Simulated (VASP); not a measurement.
Output of a VASP run:

OUTCAR:
```
 ion  position               nearest neighbor table
   1  0.000  0.000  0.000-   3 2.06   6 2.06   5 2.07   4 2.07   4 2.07   5 2.07
   2  0.500  0.500  0.500-   4 2.06   5 2.06   3 2.07   6 2.07   3 2.07   6 2.07
   3  0.304  0.304  0.000-   1 2.06   2 2.07   2 2.07
   4  0.804  0.196  0.500-   2 2.06   1 2.07   1 2.07
   5  0.196  0.804  0.500-   2 2.06   1 2.07   1 2.07
   6  0.696  0.696  0.000-   1 2.06   2 2.07   2 2.07
  LATTYP: Found a simple tetragonal cell.
 ALAT       =     4.7982070317
 C/A-ratio  =     0.6635594402
 Subroutine PRICEL returns:
 Original cell was already a primitive cell.
 Subroutine GETGRP returns: Found 16 space group operations
The static configuration has the point symmetry D_2h.
 The point group associated with its full space group is D_4h.
The dynamic configuration has the point symmetry D_2h.
 Subroutine INISYM returns: Found 16 space group operations
 Subroutine IBZKPT returns following result:
 Found     24 irreducible k-points:

 Following reciprocal coordinates:
            Coordinates               Weight
  0.000000  0.000000  0.000000      1.000000
  0.200000  0.000000  0.000000      4.000000
  0.400000  0.000000  0.000000      4.000000
  0.200000  0.200000  0.000000      4.000000
  0.400000  0.200000  0.000000      8.000000
  0.400000  0.400000  0.000000      4.000000
  0.000000  0.000000  0.142857      2.000000
  0.200000  0.000000  0.142857      8.000000
  0.400000  0.000000  0.142857      8.000000
  0.200000  0.200000  0.142857      8.000000
  0.400000  0.200000  0.142857     16.000000
  0.400000  0.400000  0.142857      8.000000
  0.000000  0.000000  0.285714      2.000000
  0.200000  0.000000  0.285714      8.000000
  0.400000  0.000000  0.285714      8.000000
  0.200000  0.200000  0.285714      8.000000
  0.400000  0.200000  0.285714     16.000000
  0.400000  0.400000  0.285714      8.000000
  0.000000  0.000000  0.428571      2.000000
  0.200000  0.000000  0.428571      8.000000
  0.400000  0.000000  0.428571      8.000000
  0.200000  0.200000  0.428571      8.000000
  0.400000  0.200000  0.428571     16.000000
  0.400000  0.400000  0.428571      8.000000
   k-points           NKPTS =     24   k-points in BZ     NKDIM =     24   number of bands    NBANDS=     31
   number of dos      NEDOS =    301   number of ions     NIONS =      6
   total plane-waves  NPLWV =  44800
   dimension x,y,z NGX =    40 NGY =   40 NGZ =   28
   dimension x,y,z NGXF=    80 NGYF=   80 NGZF=   56
   ions per type =               2   4
   PREC   = accura    normal or accurate (medium, high low for compatibility)
   ISTART =      0    job   : 0-new  1-cont  2-samecut
   ICHARG =      2    charge: 1-file 2-atom 10-const
   ISPIN  =      1    spin polarized calculation?
   LNONCOLLINEAR =      F non collinear calculations
   LSORBIT =      F    spin-orbit coupling
   INIWAV =      1    electr: 0-lowe 1-rand  2-diag
   ENCUT  =  620.0 eV  45.57 Ry    6.75 a.u.   9.74  9.74  6.46*2*pi/ulx,y,z
   NELM   =    100;   NELMIN=  2; NELMDL= -5     # of ELM steps
   EDIFF  = 0.1E-05   stopping-criterion for ELM
   LREAL  =      F    real-space projection
   NLSPLINE    = F    spline interpolate recip. space projectors
   LMAXMIX     =    4 max onsite mixed and CHGCAR
   VOSKOWN=      0    Vosko Wilk Nusair interpolation
   EDIFFG = -.2E-01   stopping-criterion for IOM
   NSW    =     40    number of steps for IOM
   NBLOCK =      1;   KBLOCK =     40    inner block; outer block
   IBRION =      2    ionic relax: 0-MD 1-quasi-New 2-CG
   NFREE  =      1    steps in history (QN), initial steepest desc. (CG)
   ISIF   =      3    stress and relaxation
   ISYM   =      2    0-nonsym 1-usesym 2-fastsym
   TEIN   =    0.0    initial temperature
   TEBEG  =    0.0;   TEEND  =   0.0 temperature during run
   SMASS  =  -3.00    Nose mass-parameter (am)
   PSTRESS=    0.0 pullay stress
   NELECT =      52.0000    total number of electrons
   EFERMI =   0.00;   METHOD = LEGACY
   ISMEAR =     0;   SIGMA  =   0.05  broadening in eV -4-tet -1-fermi 0-gaus
...
```

**OSZICAR**
```
       N       E                     dE             d eps       ncg     rms          rms(c)
DAV:   1     0.648466823211E+03    0.64847E+03   -0.30530E+04  1496   0.254E+03
DAV:   2     0.479574674580E+02   -0.60051E+03   -0.57518E+03  1681   0.580E+02
DAV:   3    -0.243937640737E+02   -0.72351E+02   -0.71878E+02  1726   0.207E+02
DAV:   4    -0.261084519272E+02   -0.17147E+01   -0.17129E+01  1691   0.343E+01
DAV:   5    -0.261253427510E+02   -0.16891E-01   -0.16889E-01  1726   0.332E+00    0.137E+01
DAV:   6    -0.231730971324E+02    0.29522E+01   -0.90091E+00  2405   0.491E+01    0.816E+00
DAV:   7    -0.232951455521E+02   -0.12205E+00   -0.23583E+00  1516   0.110E+01    0.519E+00
DAV:   8    -0.233246828298E+02   -0.29537E-01   -0.80348E-01  2359   0.189E+01    0.204E+00
DAV:   9    -0.232501226030E+02    0.74560E-01   -0.28597E-01  2656   0.166E+01    0.201E-01
DAV:  10    -0.232559629331E+02   -0.58403E-02   -0.60932E-02  2047   0.251E+00    0.267E-01
DAV:  11    -0.232551641789E+02    0.79875E-03   -0.50060E-03  2266   0.157E+00    0.813E-02
DAV:  12    -0.232553109038E+02   -0.14672E-03   -0.15059E-03  1593   0.274E-01    0.316E-02
DAV:  13    -0.232552909206E+02    0.19983E-04   -0.59472E-05  2060   0.174E-01    0.773E-03
DAV:  14    -0.232552911721E+02   -0.25151E-06   -0.13989E-05  1744   0.131E-01    0.682E-03
DAV:  15    -0.232552906387E+02    0.53336E-06   -0.89087E-06  1888   0.739E-02
   1 F= -.23255291E+02 E0= -.23255291E+02  d E =-.232553E+02
```

### OUTCAR
```
------------------------ aborting loop because EDIFF is reached ----------------------------------------
  FORCE on cell =-STRESS in cart. coord.  units (eV):
  Direction    XX          YY          ZZ          XY          YZ          ZX
  --------------------------------------------------------------------------------------
  Total        0.0217556      0.0217556      0.0107025     -0.0000000      0.0000000      0.0000000
  in kB        0.4755167      0.4755167      0.2339260     -0.0000000      0.0000000      0.0000000
  external PRESSURE =       0.3949865 kB  Pullay stress =       0.0000000 kB
  volume of cell :       73.30
      direct lattice vectors                 reciprocal lattice vectors
     4.798207032  0.000000000  0.000000000     0.208411182  0.000000000  0.000000000
     0.000000000  4.798207032  0.000000000     0.000000000  0.208411182  0.000000000
     0.000000000  0.000000000  3.183895572     0.000000000  0.000000000  0.314080653
 POSITION                                       TOTAL-FORCE (eV/Angst)
 -----------------------------------------------------------------------------------
      0.00000      0.00000      0.00000         0.000000      0.000000      0.000000
      2.39910      2.39910      1.59195         0.000000      0.000000      0.000000
      1.45961      1.45961      0.00000        -0.000640     -0.000640      0.000000
      3.85871      0.93950      1.59195        -0.000640      0.000640      0.000000
      0.93950      3.85871      1.59195         0.000640     -0.000640      0.000000
      3.33860      3.33860      0.00000         0.000640      0.000640     -0.000000
 -----------------------------------------------------------------------------------
    total drift:                               -0.000000      0.000000     -0.000000
  FREE ENERGIE OF THE ION-ELECTRON SYSTEM (eV)
  ---------------------------------------------------
  free  energy   TOTEN  =       -23.2552906387 eV

  energy  without entropy=      -23.2552906387  energy(sigma->0) =      -23.25529064

 reached required accuracy - stopping structural energy minimisation
```
(Selected blocks of OUTCAR.)

### POSCAR
```
ZnF2
1
    4.7982070317     0.0000000000     0.0000000000
   -0.0000000000     4.7982070317     0.0000000000
    0.0000000000     0.0000000000     3.1838955718
Zn F
2 4
Direct
  0.0000000000   0.0000000000   0.0000000000
  0.5000000000   0.5000000000   0.5000000000
  0.3041982297   0.3041982297   1.0000000000
  0.8041982297   0.1958017703   0.5000000000
  0.1958017703   0.8041982297   0.5000000000
  0.6958017703   0.6958017703   0.0000000000
```

### Question
Write an INCAR and KPOINTS that could have produced this output.

### Answer
Several could match; the one computed here: the input of the run itself, PBE GGA, plane waves, VASP's PBE PAW potentials (set 64).

### INCAR
```
LASPH = .TRUE.   ! aspherical one-centre terms
LREAL = .FALSE.
LMAXMIX = 4   ! l cut-off of mixed one-centre charges
ALGO = Normal
IBRION = 2   ! conjugate gradients
LCHARG = .FALSE.
SYSTEM = ZnF2
EDIFFG = -0.02
EDIFF = 1E-6   ! SCF stop (eV)
ISMEAR = 0
NSW = 40
GGA = PE
ISIF = 3   ! ions, shape and volume
ENCUT = 620   ! plane-wave cut-off (eV)
NELM = 100   ! most electronic steps
SIGMA = 0.05   ! width (eV)
LWAVE = .FALSE.
PREC = Accurate
```

KPOINTS:
```
Automatic mesh
0
Gamma
5 5 7
0 0 0
```

POTCAR, in this order: Zn F (PBE.64 set). Program: vasp_std.

The compound is ZnF2 in the rutile structure. It was relaxed first, which changed the volume by +6 %.
